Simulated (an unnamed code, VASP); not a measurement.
# WSO (2H-WOS monolayer) in two plane-wave programs

One calculation is typed for both programs; each brings its own data sets. How far apart do they land? Of the first pair: The structure shown is the start of the unnamed-code relaxation below; VASP solves that cell, so the two are compared at the walk's first step.

Method: plane waves, with VASP 6.6.1 beside it; r2SCAN with D4, in the unnamed code.

## Step 1: The starting structure

The cell holds 3 atoms: 1 S, 1 W and 1 O. Its edges and angles: a = 3.053 Å, b = 3.053 Å, c = 37.022 Å, α = 90.0°, β = 90.0°, γ = 120.0°. Vacuum lies along c.

## Step 2: unnamed code: relaxation, r2SCAN with D4

The unnamed code runs on its default PAW (the set named soft_2) files.

The two programs are compared at the cell with which this relaxation starts, whose forces are those of its first step.

The input, input.yaml:

```yaml
crystal:
  lattice:
    - [3.052956, 0.0, 0.0]
    - [-1.526478, 2.6439374526, 0.0]
    - [0.0, 0.0, 37.022203859]
  atoms:
    - { symbol: S, position: [0.3333333333, 0.6666666667, 0.4591839012] }
    - { symbol: W, position: [0.0, 0.0, 0.5081319242] }
    - { symbol: O, position: [0.3333333333, 0.6666666667, 0.5408160988] }
  periodic: [true, true, false]
kpoints:
  mp_grid: { grid: [12, 12, 1] }
hamiltonian:
  xc: r2scan
  dispersion: d4
scf:
  occupations: { method: fermi_dirac, width: 0.05 }
  convergence: { dr2_threshold: 1.0e-09 }
relax:
  f_tol: 0.004
  max_steps: 90
  cell: {}
output:
  write_potential: true
  write_density: true
  volumetric_format: npy
```

Command:

```sh
$ dft run input.yaml --threads 4 --pin off --max-ram 12288MiB --backend cpu --events-out ev --progress --plain --runs-dir out
```

Numbers of over 12 decimals in the logs are rounded to 6 here.

The program printed:

```text
Warning: relax.cell: scf.convergence.dr2_threshold = 1e-9 eV is looser than the 1.76909956185e-10 eV advised for a relaxation that steers and ends on the stress (1e-10 eV for each atom of the cell: 3, times the square of relax.cell.stress_2d_tol = 0.05 N/m over 13.0 Å (the atoms' height at the walk's start and 5 Å past either face), 3.840e-2 GPa, over a crystal's default 0.05). What an SCF threshold leaves in a stress goes as its square root, and in the free energy as the threshold itself, and one threshold admits the most on a small cell: [figures from the program's tests cut] Set scf.convergence.dr2_threshold to 1.76909956185e-10 eV or tighter. [rest of the remark cut]
Engine: dft, x86_64-unknown-linux-gnu
Pseudopotentials: kind: paw
Pseudopotential: S, paw, valence charge 6, recommended cutoff 500 eV (meta_gga), S.paw
Pseudopotential: W, paw, valence charge 14, recommended cutoff 500 eV (meta_gga), W.paw
Pseudopotential: O, paw, valence charge 6, recommended cutoff 500 eV (meta_gga), O.paw
Functional definition: r2SCAN
  parameter k0 = 0.174
  parameter k1 = 0.065
  parameter a1 = 4.9479
  exchange = r2scan_x(k0 = k0, k1 = k1, a1 = a1)
  correlation = r2scan_c
Crystal: 3 atoms, lattice volume = 298.837 Å³
Basis set: ecut = 500 eV, 7659 PW (Γ), exchange–correlation on 96×96×1152 points (64 copies of the dense FFT grid, shifted against one another)
Bands: 17, of which v1, the nominal top of the filled ones, is band 13 counted from 1 (12 counted from 0)
Symmetry: 6 space group operations
Space group: P3m1 (ITA 156), of the structure as read, at distance tolerance 6.7e-5 Å
k-points: 19 of 144 (time reversal used)
Non-local potential: S, projectors of the file, l = 0: 2, l = 1: 2, l = 2: 2
Non-local potential: W, projectors of the file, l = 0: 3, l = 1: 2, l = 2: 2, l = 3: 1
Non-local potential: O, projectors of the file, l = 0: 2, l = 1: 2, l = 2: 1
PAW form: soft (Blöchl's): semilocal exchange-correlation on the pseudo side does not see the compensation charge
PAW frozen core: S, regenerated for the run's functional (the file was generated under x = pbe(κ = 0.804, μ = 0.219515), c = pbe(β = 0.066725))
PAW frozen core: W, regenerated for the run's functional (the file was generated under x = pbe(κ = 0.804, μ = 0.219515), c = pbe(β = 0.066725))
PAW frozen core: O, regenerated for the run's functional (the file was generated under x = pbe(κ = 0.804, μ = 0.219515), c = pbe(β = 0.066725))
PAW one-centre angular grid: S, 302 points (default); XC on 160 Gauss nodes
PAW one-centre angular grid: W, 590 points (default); XC on 160 Gauss nodes
PAW one-centre angular grid: O, 302 points (default); XC on 160 Gauss nodes
Initial density: superposition of atomic densities (neutral atoms: chi_scale 0, normalization atom), corrected by the library's trained network
Initial wavefunctions: pseudopotential atomic-orbital guess
Functional: x = r2scan, c = r2scan; τ floored in thin density (d = 2e-4 eV/Å³)
SCF iter   1: F=—  HF=-11872.776970 eV  |F-HF|=—  |Δ(HF+E_count)|=         —  Δρ=3.88e-3  dr2=3.19e-2  dr2_τ=9.82e-2  ethr=1.77e-3  ⟨swp⟩=15.2  Hψ=3240  notcnv=0
preconditioner: auto → Resta (q_TF=auto, 1.816 Å⁻¹)  ε∞=1.9  [insulator: Δε(μ)=1.614 eV  Ē_g=9.802 eV  σ=0.050 eV  W_gap=1.00  n_scr=20 (ndim 8)  ℏωp=9.1 eV  f_vac=0.822  D(μ)=0.00/eV (n_scr^D=0)  ε∞_Penn≈1.9  vacuum switching on, ρ_ref=7.0e-3 e/Å³]
SCF iter   2: F=—  HF=-11872.851984 eV  |F-HF|=—  |Δ(HF+E_count)|=   7.50e-2  Δρ=2.72e-3  dr2=4.14e-2  dr2_τ=1.79e-3  ethr=1.23e-4  ⟨swp⟩=3.6  Hψ=1021  notcnv=0
SCF iter   3: F=—  HF=-11872.857977 eV  |F-HF|=—  |Δ(HF+E_count)|=   5.99e-3  Δρ=2.16e-3  dr2=6.71e-2  dr2_τ=1.56e-3  ethr=1.23e-4  ⟨swp⟩=3.8  Hψ=671  notcnv=0
SCF iter   4: F=—  HF=-11872.853914 eV  |F-HF|=—  |Δ(HF+E_count)|=   4.06e-3  Δρ=1.09e-3  dr2=1.65e-3  dr2_τ=1.49e-4  ethr=1.23e-4  ⟨swp⟩=2.5  Hψ=600  notcnv=0
SCF iter   5: F=—  HF=-11872.856046 eV  |F-HF|=—  |Δ(HF+E_count)|=   2.13e-3  Δρ=3.71e-4  dr2=3.15e-4  dr2_τ=5.38e-5  ethr=6.33e-6  ⟨swp⟩=3.4  Hψ=766  notcnv=0
SCF iter   6: F=—  HF=-11872.856099 eV  |F-HF|=—  |Δ(HF+E_count)|=   5.37e-5  Δρ=9.38e-5  dr2=2.19e-5  dr2_τ=1.75e-6  ethr=1.21e-6  ⟨swp⟩=3.0  Hψ=628  notcnv=0
SCF iter   7: F=—  HF=-11872.856133 eV  |F-HF|=—  |Δ(HF+E_count)|=   3.37e-5  Δρ=3.86e-5  dr2=8.40e-6  dr2_τ=5.55e-7  ethr=8.43e-8  ⟨swp⟩=3.7  Hψ=787  notcnv=0
[...]
SCF 5 converged in 9 iterations: F = -11873.397516 eV  dr2 = 2.97e-10
relax step   5: F+E_penalty+E_count = -11873.39751552 eV  Δ(F+E_penalty+E_count) = -9.589e-5 eV  max|allowed force component| = 5.804e-3 eV/Å  Δτ_max = 0.0013 Å  P = +0.027 N/m  Ω = 285.926 Å³  energy of the carried Pulay correction = +8.538e-4 eV  fix = [c, alpha, beta]  reactions: c +0.000 N/m  (9 SCF iters, accepted)
[...]
relax step   6: F+E_penalty+E_count = -11873.39751396 eV  Δ(F+E_penalty+E_count) = +1.553e-6 eV  max|allowed force component| = 5.212e-4 eV/Å  Δτ_max = 0.0001 Å  P = -0.002 N/m  Ω = 285.971 Å³  energy of the carried Pulay correction = +8.507e-4 eV  fix = [c, alpha, beta]  reactions: c -0.000 N/m  (6 SCF iters, accepted)
[...]
relax step   7: F+E_penalty+E_count = -11873.39664156 eV  Δ(F+E_penalty+E_count) = +8.724e-4 eV  max|allowed force component| = 4.188e-4 eV/Å  Δτ_max = 0.0000 Å  P = +0.000 N/m  Ω = 285.971 Å³  fix = [c, alpha, beta]  reactions: c +0.000 N/m  stress off target by 8.34e-5 N/m on what of the cell is left free  SCF on the basis re-selected at this cell (its energy is not comparable with the rows above)  (4 SCF iters)
basis re-selected at this cell: Δ(F+E_penalty+E_count) = +8.724e-4 eV, ΔP = +0.002 N/m vs the last step (what re-selecting the basis moved, of the pressure what is left beyond the Pulay correction that the steps carried, after the strain that the cell walked since its last selection, with what the two solves' SCF thresholds leave and, on support functions, any second-order correction that the steps lacked; it is no m [...]
WARN: The output density's exchange-correlation potential varies sharply where the density is thin. Do not read a vacuum level from v_tot or v_xc, or from such a field of the output density. On a cell that repeats whose density bears no net charge and no dipole along the vacuum's axis use v_es (v_loc + v_h of the components); under efield.dipole_correction with no amplitude use v_es + v_field, which holds any externa [...]
SCF converged after 4 iterations
Free energy (F): -11873.396642 eV
Harris-Foulkes:  -11873.396642 eV  (|F-HF|=1.23e-9)
Internal energy: -11873.396642 eV  (E = F + TS)
E sigma→0 (E₀):  -11873.396642 eV
Fermi energy:    -4.962233 eV
--- Per-component energies (eV) ---
  E_band       = -679.844371
  E_kinetic    = 735.813230
  E_local      = -64790.386600  (includes V_loc(G=0)·N_el)
  E_nonlocal   = 76.118228
  E_hartree    = 31954.677336
  E_xc         = -414.729390
  E_vxc        = -461.014487  (∫ρ·V_xc dr)
  E_paw        = -9362.081581  (= ΣΔE_a)
  E_vpaw       = -174.585815  (= ΣTr[D̂ρ^β])
  E_aug_tail   = 0.000981  (compensation charges beyond the density's cutoff)
  E_vtau       = 24.855188  (kinetic-family band-sum trace: ∫τ·v_τ [+ j·A + Jᵃ·Aᵃ] dr)
  E_ewald      = 29928.167255
  E_disp       = -0.246444  (pairwise vdW)
  E_core_change = -0.729656  (= ΣΔE_core)
  E_smearing   = -0.000000  (= −TS)
  E_closure    = 0.000000  (closes the sum)
  Σ components = -11873.396642   (vs F -11873.396642, Δ=0.00e0)
--- Forces (eV/Å), atoms counted from 1 ---
  atom   1  S      0.00000000     0.00000000     0.00020545
  atom   2  W      0.00000000     0.00000000     0.00020733
  atom   3  O      0.00000000    -0.00000000    -0.00042179
  max |Σ_I F_I| component: 9.01e-6 eV/Å
--- 2D stress c σ (N/m, compression-positive) ---
        0.000083       0.000000      -0.000000
        0.000000       0.000083      -0.000000
       -0.000000      -0.000000       0.000000
  P = ½ c Tr σ = 0.0001 N/m
--- Band table (eV; the first three rows and the last of 19) ---
  k-point 0: bands = [... 9 lower, -9.5135, -8.1682, -8.1682, -5.8000, -3.1948, -3.1948, -2.6488, -2.6488]
  k-point 1: bands = [... 9 lower, -9.5137, -8.4190, -8.2823, -5.9350, -3.3098, -3.2039, -2.8165, -2.4826]
  k-point 2: bands = [... 9 lower, -9.8675, -8.7526, -8.4956, -6.4067, -3.5121, -3.2630, -2.8605, -2.0172]
  k-point 18: bands = [... 9 lower, -11.1126, -10.2479, -9.2157, -6.8074, -4.1043, -2.3834, -1.4455, -0.5898]
  the weakly bound empty levels are not read free of the cell's end (no_gap_told)
--- Relaxed structure (6 steps of the walk, 6 accepted, 1 SCFs on fresh bases) ---
  F+E_penalty+E_count = -11873.39664156 eV   max|allowed force component| = 4.188e-4 eV/Å   (the final SCF, on the basis selected at the relaxed cell)
  cell:  # Å, volume = 285.9705 Å³
    - [2.986512, 0, 0]
    - [-1.493256, 2.586395, 0]
    - [0, 0, 37.022203859]
  atoms:
    - { symbol: S, position: [0.333333, 0.666667, 0.463063] }
    - { symbol: W, position: [0, -3.700743415524894e-17, 0.506936] }
    - { symbol: O, position: [0.333333, 0.666667, 0.538133] }
```

The job ended after 27 s (4 threads of Intel Xeon 6975P-C (Granite Rapids), shared host; peak memory 1.2 GiB).

## Step 3: VASP: single point, r2SCAN with D4, start cell, pair 1

The same cell, functional, mesh and smearing now go to VASP, with its own data sets.

Lines of VASP's logs that name or quote its potential files are left out.

The input, INCAR:

```
SYSTEM = WSO
PREC = Accurate
ENCUT = 580
EDIFF = 1E-06
NELM = 120
ISMEAR = -1
SIGMA = 0.05
LREAL = .FALSE.
ALGO = Normal
METAGGA = R2SCAN
IVDW = 13
VDW_S6 = 1
VDW_S8 = 0.6018749
VDW_A1 = 0.51559235
VDW_A2 = 5.77342911
LASPH = .TRUE.
NBANDS = 15
LORBIT = 11
LWAVE = .FALSE.
LCHARG = .FALSE.
ISIF = 2
LDIPOL = .TRUE.
IDIPOL = 3
DIPOL = 0.5 0.5 0.503
LVHAR = .TRUE.
GGA_COMPAT = .FALSE.
EFERMI = MIDGAP
NELMDL = -8
LMIXTAU = .TRUE.
KPAR = 2
```

The input, POSCAR:

```
WSO
1.0
    3.0529560000      0.0000000000      0.0000000000
   -1.5264780000      2.6439370000      0.0000000000
    0.0000000000      0.0000000000     37.0222040000
S W O
1 1 1
Direct
    0.3333333964      0.6666667927      0.4591838995
    0.0000000631      0.0000001260      0.5081319308
    0.3333333964      0.6666667927      0.5408161005
```

The input, KPOINTS:

```
Automatic mesh
0
Gamma
12 12 1
0 0 0
```

The projector-augmented-wave data sets are S, W and O (PBE family, release 64).

Command:

```sh
$ mpirun -np 2 vasp_std
```

The program printed:

```text
[banner, memory and clock lines left out]
running    2 mpi-ranks, on    1 nodes
 distrk:  each k-point on    1 cores,    2 groups
 distr:  one band on    1 cores,    1 groups

 POSCAR found type information on POSCAR S W O
 POSCAR found :  3 types and       3 ions
|                                                                             |
|               ----> ADVICE to this user running VASP <----                  |
|                                                                             |
|     You enforced a specific xc type in the INCAR file but a different       |
|     [... a line on the potential file left out ...]
|     I HOPE YOU KNOW WHAT YOU ARE DOING!                                     |
|                                                                             |

 LDA part: xc-table for (None), standard interpolation
 POSCAR, INCAR and KPOINTS ok, starting setup
 FFT: planning ... GRIDC
 FFT: planning ... GRID_SOFT
 FFT: planning ... GRID
 WAVECAR not read
 entering main loop
       N       E                     dE             d eps       ncg     rms          rms(c)
DAV:   1     0.118778513725E+03    0.11878E+03   -0.59265E+03   570   0.897E+02
DAV:   2    -0.500638143338E+02   -0.16884E+03   -0.15310E+03  1025   0.173E+02
DAV:   3    -0.748943824580E+02   -0.24831E+02   -0.24557E+02   815   0.927E+01
DAV:   4    -0.754478794070E+02   -0.55350E+00   -0.54969E+00   754   0.161E+01
DAV:   5    -0.754563450658E+02   -0.84657E-02   -0.84615E-02   768   0.186E+00
DAV:   6    -0.754565605143E+02   -0.21545E-03   -0.21544E-03   760   0.299E-01
DAV:   7    -0.754565694914E+02   -0.89771E-05   -0.89770E-05   797   0.540E-02
DAV:   8    -0.754565699333E+02   -0.44189E-06   -0.44185E-06   743   0.111E-02    0.244E+01
DAV:   9    -0.726418725588E+02    0.28147E+01   -0.10319E+01   821   0.280E+01    0.102E+01
DAV:  10    -0.712459873722E+02    0.13959E+01   -0.34068E+00   745   0.169E+01    0.829E+00
[... 93 further cycles ...]
DAV: 104    -0.689181448005E+02    0.10633E-03   -0.29272E-05   752   0.459E-02    0.388E-02
DAV: 105    -0.689180449530E+02    0.99847E-04   -0.11561E-05   731   0.297E-02    0.272E-02
DAV: 106    -0.689181217533E+02   -0.76800E-04   -0.72290E-06   598   0.233E-02    0.164E-02
DAV: 107    -0.689181640210E+02   -0.42268E-04   -0.34422E-06   710   0.160E-02    0.870E-03
DAV: 108    -0.689182551525E+02   -0.91132E-04   -0.24056E-05   612   0.409E-02    0.419E-03
DAV: 109    -0.689182716332E+02   -0.16481E-04   -0.36090E-05   731   0.475E-02    0.793E-03
DAV: 110    -0.689182547454E+02    0.16888E-04   -0.30473E-06   829   0.195E-02    0.776E-03
DAV: 111    -0.689181777794E+02    0.76966E-04   -0.23970E-05   647   0.483E-02    0.754E-03
DAV: 112    -0.689182190054E+02   -0.41226E-04   -0.82366E-06   605   0.302E-02    0.785E-03
DAV: 113    -0.689182189455E+02    0.59903E-07   -0.15400E-07   656   0.550E-03
   1 F= -.69149219E+02 E0= -.69149219E+02  d E =-.185859E-07
```

From OUTCAR (step 3):

```text
ion  position               nearest neighbor table
   1  0.333  0.667  0.459-   2 2.53   2 2.53   2 2.53
   2  0.000  0.000  0.508-   3 2.14   3 2.14   3 2.14   1 2.53   1 2.53   1 2.53
   3  0.333  0.667  0.541-   2 2.14   2 2.14   2 2.14

  LATTYP: Found a hexagonal cell.
 ALAT       =     3.0529560000
 C/A-ratio  =    12.1266746065

 Subroutine GETGRP returns: Found  6 space group operations
 (whereof  6 operations were pure point group operations)

The static configuration has the point symmetry C_3v.

 Found     19 irreducible k-points:

   k-points           NKPTS =     19   k-points in BZ     NKDIM =     19   number of bands    NBANDS=     15

   dimension x,y,z NGX =    24 NGY =   24 NGZ =  294
   dimension x,y,z NGXF=    48 NGYF=   48 NGZF=  588

   ENCUT  =  580.0 eV  42.63 Ry    6.53 a.u.   6.00  6.00 72.70*2*pi/ulx,y,z

   NELECT =      18.0000    total number of electrons

 k-points in reciprocal lattice and weights: Automatic mesh
   0.00000000  0.00000000  0.00000000       0.007
   0.08333333 -0.00000000  0.00000000       0.042
   0.16666667  0.00000000  0.00000000       0.042
   0.25000000 -0.00000000  0.00000000       0.042
   0.33333333  0.00000000  0.00000000       0.042
   0.41666667  0.00000000  0.00000000       0.042
   0.50000000 -0.00000000  0.00000000       0.021
   0.08333333  0.08333333  0.00000000       0.042
   0.16666667  0.08333333  0.00000000       0.083
[...]
0.33333333  0.25000000  0.00000000       0.083
   0.33333333  0.33333333  0.00000000       0.014

 dipolmoment           0.000000      0.000000      0.088231 electrons x Angstroem

 average (electrostatic) potential at core
       1 -99.3031       2 -56.8240       3 -83.8200

 E-fermi :  -3.6783

 k-point     1 :       0.0000    0.0000    0.0000
  band No.  band energies     occupation
    ...
      5      -9.1343      2.00000
      6      -8.0252      2.00000
      7      -5.8338      2.00000
      8      -5.8338      2.00000
      9      -4.4104      2.00000
     10      -2.0234      0.00000
     11      -2.0234      0.00000
     12      -1.5794      0.00000
     13      -1.5794      0.00000
     14      -0.3634      0.00000
    ...

 k-point     2 :       0.0833   -0.0000    0.0000
  band No.  band energies     occupation
    ...
      5      -9.0850      2.00000
      6      -7.9449      2.00000
      7      -6.1564      2.00000
      8      -5.9233      2.00000
      9      -4.5154      2.00000
     10      -2.2426      0.00000
     11      -2.1012      0.00000
     12      -1.6590      0.00000
     13      -1.3911      0.00000
     14       0.0046      0.00000
    ...

 k-point     3 :       0.1667    0.0000    0.0000
  band No.  band energies     occupation
    ...
      5      -8.9838      2.00000
      6      -7.9235      2.00000
      7      -6.8959      2.00000
      8      -6.0926      2.00000
      9      -4.9019      2.00000
     10      -2.5874      0.00000
     11      -2.2067      0.00000
     12      -1.5873      0.00000
     13      -0.9948      0.00000
     14       0.7045      0.00000
    ...

  DFT-D4 for vdW energy calculation

  Edisp (eV):   -0.23100

  Total      -5.24377    -5.24377    -8.76361     0.00000     0.00000     0.00000
  in kB     -28.11387   -28.11387   -46.98506     0.00000     0.00000     0.00000
  external pressure =      -34.40 kB  Pullay stress =        0.00 kB

  energy-cutoff  :      580.00
  volume of cell :      298.84
      direct lattice vectors                 reciprocal lattice vectors
     3.052956000  0.000000000  0.000000000     0.327551396  0.189111919  0.000000000
    -1.526478000  2.643937000  0.000000000     0.000000000  0.378223838  0.000000000
     0.000000000  0.000000000 37.022204000     0.000000000  0.000000000  0.027010818

 POSITION                                       TOTAL-FORCE (eV/Angst)
 -----------------------------------------------------------------------------------
      0.00000      1.76262     17.00000         0.000000      0.000000      3.622330
      0.00000      0.00000     18.81216         0.000000      0.000000     -1.839009
      0.00000      1.76262     20.02220        -0.000000     -0.000000     -1.783321
 -----------------------------------------------------------------------------------
    total drift:                               -0.000000     -0.000563      0.003091

  FREE ENERGIE OF THE ION-ELECTRON SYSTEM (eV)
  ---------------------------------------------------
  free  energy   TOTEN  =       -69.1492194160 eV

  energy  without entropy=      -69.1492193975  energy(sigma->0) =      -69.14921941

 vacuum level on the upper side and lower side of the slab         2.664         0.688

 total charge
# of ion       s       p       d       tot
------------------------------------------
    1        1.361   2.306   0.000   3.667
    2        0.483   0.647   3.952   5.082
    3        1.578   3.373   0.000   4.950
--------------------------------------------------
tot          3.422   6.326   3.952  13.700

[... 3 further parts left out ...]
```

(Continued in part 2 of 2.)

[Lines on the potential files, build, host, timing and source positions are cut from VASP's logs without a mark.]

[Logs are printed without paths, hosts, clocks, repeated set-up lines and the standing remarks that a program may print on its own settings, such as how far it seeks lower states.]

[Hosts, paths, dates, database ids (printed as entryN), source tags and the programs' standing remarks are cut or masked in the printed files.]

[VASP runs that did not converge can be left out without a line of their own.]
